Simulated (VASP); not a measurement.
A 63-atom supercell of AlAs (zinc blende) holds Al vacancy in charge state -2. It is relaxed twice, with the total moment held at 1 and at 3 μB. The numbers are results of PBE GGA, VASP's PBE PAW potentials (set 64) (plane waves; VASP), not measurements. Numerical set-up: PREC = Normal, LREAL = Auto, ISYM = 0, NELECT = 255.0, EDIFF = 1E-5, 400 eV cut-off, 1×1×1 Γ-centred mesh, Gaussian smearing of 0.050 eV, potentials Al As.

The cell is charged, with a uniform compensating background. The supercell is sampled at Γ alone, which is coarse: total energies, pressure and levels can be off, energies of defects by several tenths of an eV.

Question: Which spin state lies lower, and by how much?

Answer: The state with 1 μB lies lower, by 0.94 eV.

The cell is a supercell with a defect, built from AlAs (zinc blende).
